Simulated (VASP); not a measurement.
VASP 6.6.1 run: RbBiO3

INCAR

```
EDIFF = 1E-7
NBANDS = 29
ISMEAR = -1
ENCUT = 520
ISIF = 2
IBRION = -1
LCHARG = .FALSE.
LWAVE = .FALSE.
LREAL = .FALSE.
NELM = 120
SIGMA = 0.02
LASPH = .TRUE.
PREC = Accurate
GGA = CA
NSW = 0
```

KPOINTS

```
KPOINTS created by Atomic Simulation Environment
0
Monkhorst-Pack
6 6 6
0 0 0
```

POSCAR

```
Rb Bi O
 1.0000000000000000
     4.2452581286224227   -0.0000000000000000    0.0000000000000000
     0.0000000000000000    4.2452581286224227    0.0000000000000000
     0.0000000000000000    0.0000000000000000    4.2452581286224227
 Rb  Bi  O
   1   1   3
Cartesian
 -0.0000000000000000  0.0000000000000000 -0.0000000000000000
  2.1226290643112113  2.1226290643112113  2.1226290643112113
  2.1226290643112113  2.1226290643112113  0.0000000000000000
  2.1226290643112113 -0.0000000000000000  2.1226290643112113
  0.0000000000000000  2.1226290643112113  2.1226290643112113
```

The recommended LDA PAW datasets give the neutral cell 42 valence electrons.

Command

```
mpirun -np 1 vasp_std
```

Q: Predict the outcome of this run.

A: It converged. Results: gap between bands v and c on the k mesh -0.66 eV (bands overlap: a metal); least direct gap on the k mesh 0.00 eV; pressure -2.7 GPa. Band v is the last that the valence electrons fill when counted band by band, and c is the next.

OSZICAR

```
N       E                     dE             d eps       ncg     rms          rms(c)
DAV:   1     0.445669330869E+03    0.44567E+03   -0.22098E+04   580   0.164E+03
DAV:   2     0.109351769986E+02   -0.43473E+03   -0.41418E+03   654   0.435E+02
DAV:   3    -0.313811802556E+02   -0.42316E+02   -0.41767E+02   662   0.144E+02
DAV:   4    -0.329933640457E+02   -0.16122E+01   -0.16043E+01   835   0.280E+01
DAV:   5    -0.330402152744E+02   -0.46851E-01   -0.46807E-01   762   0.415E+00    0.126E+01
DAV:   6    -0.285436188748E+02    0.44966E+01   -0.16430E+01   841   0.505E+01    0.596E+00
DAV:   7    -0.284969079590E+02    0.46711E-01   -0.15327E+00   665   0.713E+00    0.309E+00
DAV:   8    -0.284332049735E+02    0.63703E-01   -0.30768E-01   747   0.379E+00    0.672E-01
DAV:   9    -0.284242162182E+02    0.89888E-02   -0.30677E-02   878   0.122E+00    0.327E-01
DAV:  10    -0.284245706268E+02   -0.35441E-03   -0.65145E-03   819   0.102E+00    0.232E-01
DAV:  11    -0.284234070247E+02    0.11636E-02   -0.22248E-03   835   0.632E-01    0.465E-02
DAV:  12    -0.284234112689E+02   -0.42442E-05   -0.18679E-04   690   0.104E-01    0.213E-02
DAV:  13    -0.284234055395E+02    0.57294E-05   -0.15466E-05   806   0.342E-02    0.804E-03
DAV:  14    -0.284234050557E+02    0.48376E-06   -0.29402E-06   883   0.119E-02    0.344E-03
DAV:  15    -0.284234049133E+02    0.14240E-06   -0.35369E-07   737   0.423E-03    0.588E-04
DAV:  16    -0.284234049121E+02    0.11578E-08   -0.11937E-08   385   0.713E-04
   1 F= -.28423405E+02 E0= -.28418503E+02  d E =-.980346E-02
```

The shifted mesh misses Γ, so a band edge there is missed.

On sound settings LDA gives a gap of -0.73 eV on its mesh and a pressure of -2.6 GPa for the intended cell.

The VASP run behind this (5 atoms in its input) took 19 s (wall time) on one MPI rank of Intel Xeon Platinum 8488C. The host was shared, so the time is rough.
